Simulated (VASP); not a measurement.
Input:

```
PmF3
1.0
   -1.85792     1.85792     3.25156
    1.85792    -1.85792     3.25156
    1.85792     1.85792    -3.25156
Pm F
1 3
Direct
  0.99807   0.99402   0.00005
  0.75533   0.25289   0.50159
  0.24557   0.74450   0.49312
  0.50103   0.50859   0.00524
```

All values below come from PBEsol GGA, VASP's PBE PAW potentials (set 64) (plane waves; VASP 6.6.1). Run with 400 eV cut-off, 5×5×6 Γ-centred mesh, Fermi-Dirac smearing of 0.010 eV, potentials Pm F.

At this cut-off the stress carries a Pulay error, which pulls relaxed volumes low. The run has a spin-polarised start. Other spin orders were not tried in this run.

### Question
Give the force on each atom (eV/Å).

### Answer

| atom | Fx | Fy | Fz |
|---|---|---|---|
| Pm1 | -0.055 | -0.020 | 0.124 |
| F2 | 0.004 | -0.073 | -0.041 |
| F3 | 0.125 | 0.096 | -0.040 |
| F4 | -0.074 | -0.003 | -0.043 |

### Question
Give the stress tensor in GPa (positive for a compressed cell).

### Answer

```
-15.54   -0.02   -0.11
 -0.02  -14.18    0.24
 -0.11    0.24  -14.13
```
The pressure is its mean diagonal, -14.62 GPa.

The structure comes from a computed database's PmF3 entry; how it stands against other phases isn't given here. The cell was not relaxed at this level, atoms are displaced from their ideal sites.
